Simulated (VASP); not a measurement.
A convergence study with VASP on Mo (bcc): one setting is varied, all else stays as given below, so the limit is that of these other settings. Each run relaxes cell and ions from the cell shown. The basis is that of the starting cell, so low cut-offs carry a Pulay error.

```xyz
1
Lattice="-1.5750 1.5750 1.5750 1.5750 -1.5750 1.5750 1.5750 1.5750 -1.5750" Properties=species:S:1:pos:R:3 pbc="T T T"
Mo     0.0000     0.0000     0.0000
```

Method: LDA (Ceperley-Alder, Perdew-Zunger), VASP's LDA PAW potentials (set 64) (plane waves; VASP 6.6.1). The tightest run used: 700 eV cut-off, 14×14×14 Γ-centred mesh, first-order Methfessel-Paxton smearing of 0.10 eV, potentials Mo_sv.

**Question.** The settings run are ENCUT = 200; ENCUT = 250; ENCUT = 300; ENCUT = 350; ENCUT = 400; ENCUT = 450; ENCUT = 500; ENCUT = 600; ENCUT = 650; ENCUT = 700. From which on does the relaxed volume stay within 0.05 Å³/atom of the tightest run?

**Answer.** From ENCUT = 400 on: it is off by 0.032 there and by no more than 0.05 in any finer run, while ENCUT = 350 is off by 0.068.
```
setting      relaxed volume (Å³/atom)  E (eV/atom)  plane waves  difference judged (Å³/atom)
-----------  ------------------------  -----------  -----------  ---------------------------
ENCUT = 200                    13.775     -12.3077          116                        1.386
ENCUT = 250                    15.020     -12.1225          148                        0.141
ENCUT = 300                    15.117     -12.1205          194                        0.044
ENCUT = 350                    15.093     -12.1167          242                        0.068
ENCUT = 400                    15.130     -12.1146          321                        0.032
ENCUT = 450                    15.155     -12.1135          370                        0.006
ENCUT = 500                    15.159     -12.1133          410                        0.002
ENCUT = 600                    15.158     -12.1134          539                        0.004
ENCUT = 650                    15.160     -12.1132          603                        0.002
ENCUT = 700                    15.162     -12.1131          682                        0.000
```

Left out are rungs that failed or repeat a setting and relaxations that didn't move; long series are thinned to 24 rows.

The compound is Mo in the bcc structure.
